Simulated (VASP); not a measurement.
OSZICAR of a VASP run on a slab of Y (10 atoms, 110 electrons, no spin polarization), with NBANDS = 59, EDIFF = 1E-6 and Fermi smearing of 0.1 eV (ISMEAR = -1):

OSZICAR:
```
       N       E                     dE             d eps       ncg     rms          rms(c)
DAV:   1     0.461135731442E+03    0.46114E+03   -0.44144E+04  2262   0.105E+03
DAV:   2     0.138653293441E+02   -0.44727E+03   -0.44132E+03  1685   0.287E+02
DAV:   3    -0.552224832651E+02   -0.69088E+02   -0.68224E+02  2444   0.589E+01
DAV:   4    -0.679023254398E+02   -0.12680E+02   -0.12535E+02  2700   0.262E+01
DAV:   5    -0.697278034003E+02   -0.18255E+01   -0.18088E+01  2356   0.805E+00    0.757E+01
DAV:   6    -0.640120847976E+02    0.57157E+01   -0.77371E+01  1956   0.187E+01    0.336E+01
DAV:   7    -0.638178093713E+02    0.19428E+00   -0.66644E+01  2132   0.138E+01    0.340E+01
DAV:   8    -0.616518828915E+02    0.21659E+01   -0.13809E+01  2060   0.846E+00    0.997E+00
DAV:   9    -0.617330907810E+02   -0.81208E-01   -0.66085E+00  2132   0.444E+00    0.425E+00
DAV:  10    -0.617113556161E+02    0.21735E-01   -0.14282E+00  1988   0.213E+00    0.363E+00
DAV:  11    -0.617585378141E+02   -0.47182E-01   -0.88047E-01  2052   0.202E+00    0.298E+00
DAV:  12    -0.617094997004E+02    0.49038E-01   -0.37180E-01  1988   0.103E+00    0.491E-01
DAV:  13    -0.617177412819E+02   -0.82416E-02   -0.71893E-02  2156   0.423E-01    0.368E-01
DAV:  14    -0.617200358829E+02   -0.22946E-02   -0.14663E-02  1996   0.167E-01    0.205E-01
DAV:  15    -0.617227430733E+02   -0.27072E-02   -0.94959E-03  2100   0.116E-01    0.136E-01
DAV:  16    -0.617244753800E+02   -0.17323E-02   -0.65688E-03  1932   0.835E-02    0.500E-02
DAV:  17    -0.617256428507E+02   -0.11675E-02   -0.49631E-03  2100   0.412E-02    0.428E-02
DAV:  18    -0.617264297927E+02   -0.78694E-03   -0.44462E-03  2092   0.308E-02    0.256E-02
DAV:  19    -0.617269324733E+02   -0.50268E-03   -0.38195E-03  1644   0.193E-02    0.196E-02
DAV:  20    -0.617273198242E+02   -0.38735E-03   -0.33099E-03  1452   0.141E-02    0.138E-02
DAV:  21    -0.617276002398E+02   -0.28042E-03   -0.25433E-03  1444   0.112E-02    0.123E-02
DAV:  22    -0.617278356789E+02   -0.23544E-03   -0.19592E-03  1356   0.100E-02    0.114E-02
DAV:  23    -0.617279994919E+02   -0.16381E-03   -0.14262E-03  1340   0.801E-03    0.612E-03
DAV:  24    -0.617281094401E+02   -0.10995E-03   -0.10930E-03  1228   0.536E-03    0.577E-03
DAV:  25    -0.617281921562E+02   -0.82716E-04   -0.82224E-04  1068   0.329E-03    0.788E-03
DAV:  26    -0.617282632865E+02   -0.71130E-04   -0.64665E-04  1028   0.295E-03    0.920E-03
DAV:  27    -0.617283155132E+02   -0.52227E-04   -0.51606E-04   996   0.220E-03    0.110E-02
DAV:  28    -0.617283605062E+02   -0.44993E-04   -0.42052E-04   980   0.194E-03    0.116E-02
DAV:  29    -0.617284019346E+02   -0.41428E-04   -0.35436E-04   964   0.280E-03    0.154E-02
DAV:  30    -0.617284412317E+02   -0.39297E-04   -0.29754E-04  1396   0.467E-03    0.257E-02
DAV:  31    -0.617284668313E+02   -0.25600E-04   -0.24911E-04   932   0.231E-03    0.272E-02
DAV:  32    -0.617284883107E+02   -0.21479E-04   -0.20845E-04   908   0.153E-03    0.268E-02
DAV:  33    -0.617285101772E+02   -0.21867E-04   -0.18421E-04   899   0.184E-03    0.323E-02
DAV:  34    -0.617285361168E+02   -0.25940E-04   -0.17086E-04  1380   0.406E-03    0.466E-02
DAV:  35    -0.617285555257E+02   -0.19409E-04   -0.15384E-04   929   0.326E-03    0.366E-02
DAV:  36    -0.617285707223E+02   -0.15197E-04   -0.14297E-04  1083   0.386E-03    0.254E-02
DAV:  37    -0.617285920467E+02   -0.21324E-04   -0.12881E-04   875   0.255E-03    0.248E-02
DAV:  38    -0.617286090974E+02   -0.17051E-04   -0.12634E-04  1324   0.380E-03    0.176E-02
DAV:  39    -0.617286227471E+02   -0.13650E-04   -0.11778E-04   875   0.223E-03    0.145E-02
DAV:  40    -0.617286352042E+02   -0.12457E-04   -0.11487E-04   875   0.173E-03    0.115E-02
DAV:  41    -0.617286468873E+02   -0.11683E-04   -0.11217E-04   866   0.147E-03    0.110E-02
DAV:  42    -0.617286582196E+02   -0.11332E-04   -0.11163E-04   866   0.112E-03    0.103E-02
DAV:  43    -0.617286732594E+02   -0.15040E-04   -0.11370E-04  1080   0.232E-03    0.577E-03
DAV:  44    -0.617286865304E+02   -0.13271E-04   -0.11212E-04   930   0.217E-03    0.624E-03
DAV:  45    -0.617286995758E+02   -0.13045E-04   -0.11042E-04   860   0.156E-03    0.735E-03
DAV:  46    -0.617287119470E+02   -0.12371E-04   -0.11212E-04   863   0.134E-03    0.796E-03
DAV:  47    -0.617287236250E+02   -0.11678E-04   -0.11382E-04   857   0.111E-03    0.702E-03
DAV:  48    -0.617287350776E+02   -0.11453E-04   -0.11396E-04   857   0.876E-04    0.744E-03
DAV:  49    -0.617287463024E+02   -0.11225E-04   -0.11079E-04   857   0.725E-04    0.724E-03
DAV:  50    -0.617287578091E+02   -0.11507E-04   -0.11432E-04   857   0.709E-04    0.753E-03
DAV:  51    -0.617287691013E+02   -0.11292E-04   -0.11177E-04   857   0.693E-04    0.726E-03
DAV:  52    -0.617287800993E+02   -0.10998E-04   -0.10921E-04   848   0.564E-04    0.773E-03
DAV:  53    -0.617287909296E+02   -0.10830E-04   -0.10774E-04   848   0.481E-04    0.793E-03
DAV:  54    -0.617288019839E+02   -0.11054E-04   -0.10935E-04   848   0.483E-04    0.856E-03
DAV:  55    -0.617288126771E+02   -0.10693E-04   -0.10641E-04   839   0.420E-04    0.884E-03
DAV:  56    -0.617288229912E+02   -0.10314E-04   -0.10409E-04   839   0.539E-04    0.955E-03
DAV:  57    -0.617288339044E+02   -0.10913E-04   -0.10794E-04   830   0.428E-04    0.994E-03
DAV:  58    -0.617288447277E+02   -0.10823E-04   -0.10756E-04   830   0.378E-04    0.107E-02
DAV:  59    -0.617288543379E+02   -0.96102E-05   -0.95466E-05   830   0.369E-04    0.110E-02
DAV:  60    -0.617288630428E+02   -0.87049E-05   -0.86714E-05   830   0.309E-04    0.117E-02
DAV:  61    -0.617288719313E+02   -0.88885E-05   -0.85303E-05   830   0.430E-04    0.124E-02
DAV:  62    -0.617288803799E+02   -0.84486E-05   -0.84206E-05   830   0.378E-04    0.130E-02
DAV:  63    -0.617288884070E+02   -0.80271E-05   -0.80840E-05   830   0.477E-04    0.133E-02
DAV:  64    -0.617288956797E+02   -0.72727E-05   -0.72329E-05   830   0.412E-04    0.139E-02
DAV:  65    -0.617289022036E+02   -0.65240E-05   -0.64907E-05   830   0.369E-04    0.144E-02
DAV:  66    -0.617289083045E+02   -0.61009E-05   -0.61877E-05   830   0.554E-04    0.146E-02
DAV:  67    -0.617289138602E+02   -0.55557E-05   -0.55522E-05   830   0.408E-04    0.150E-02
DAV:  68    -0.617289189155E+02   -0.50553E-05   -0.50200E-05   830   0.402E-04    0.154E-02
DAV:  69    -0.617289234416E+02   -0.45261E-05   -0.45978E-05   821   0.295E-04    0.158E-02
DAV:  70    -0.617289277258E+02   -0.42841E-05   -0.42932E-05   821   0.289E-04    0.164E-02
DAV:  71    -0.617289309653E+02   -0.32395E-05   -0.41051E-05   824   0.618E-04    0.159E-02
DAV:  72    -0.617289346121E+02   -0.36468E-05   -0.36118E-05   821   0.390E-04    0.162E-02
DAV:  73    -0.617289380329E+02   -0.34209E-05   -0.33912E-05   812   0.264E-04    0.165E-02
DAV:  74    -0.617289412553E+02   -0.32224E-05   -0.32050E-05   812   0.260E-04    0.169E-02
DAV:  75    -0.617289441837E+02   -0.29284E-05   -0.29342E-05   803   0.222E-04    0.172E-02
DAV:  76    -0.617289477661E+02   -0.35825E-05   -0.26607E-05   806   0.114E-03    0.180E-02
DAV:  77    -0.617289502439E+02   -0.24778E-05   -0.23257E-05   803   0.724E-04    0.182E-02
DAV:  78    -0.617289524062E+02   -0.21623E-05   -0.20994E-05   809   0.513E-04    0.184E-02
DAV:  79    -0.617289543635E+02   -0.19573E-05   -0.19667E-05   803   0.384E-04    0.187E-02
DAV:  80    -0.617289560692E+02   -0.17057E-05   -0.17325E-05   803   0.485E-04    0.188E-02
DAV:  81    -0.617289575291E+02   -0.14599E-05   -0.14976E-05   803   0.459E-04    0.189E-02
DAV:  82    -0.617289588756E+02   -0.13465E-05   -0.13392E-05   803   0.314E-04    0.191E-02
DAV:  83    -0.617289601313E+02   -0.12557E-05   -0.12638E-05   803   0.272E-04    0.193E-02
DAV:  84    -0.617289614109E+02   -0.12797E-05   -0.12914E-05   803   0.285E-04    0.195E-02
DAV:  85    -0.617289628009E+02   -0.13899E-05   -0.14481E-05   803   0.477E-04    0.195E-02
DAV:  86    -0.617289640208E+02   -0.12199E-05   -0.11196E-05   803   0.942E-04    0.193E-02
DAV:  87    -0.617289651065E+02   -0.10857E-05   -0.91234E-06   806   0.875E-04    0.193E-02
DAV:  88    -0.617289659495E+02   -0.84302E-06   -0.80251E-06   803   0.597E-04
   1 F= -.61728966E+02 E0= -.61365469E+02  d E =-.726994E+00
```

Question: Which electronic solver shows in the log?

Answer: It is blocked Davidson (ALGO = Normal, or the opening steps of other solvers). The INCAR had ALGO = Normal.

Question: Can the final energy be trusted as converged?

Answer: No. The electronic loop met its threshold, but with NBANDS = 59 the highest band is still partly occupied, so the energy isn't converged in the number of bands. The run had EDIFF = 1E-6, NELM = 100 (PBEsol GGA, plane waves, VASP's PBE PAW potentials (set 64)).  The cell holds a wide vacuum, so values per volume refer to the whole cell.

The cell is a sheet with vacuum, built from a database entry that may be metastable or hypothetical. VASP warned that the highest band is occupied, so more bands are needed.
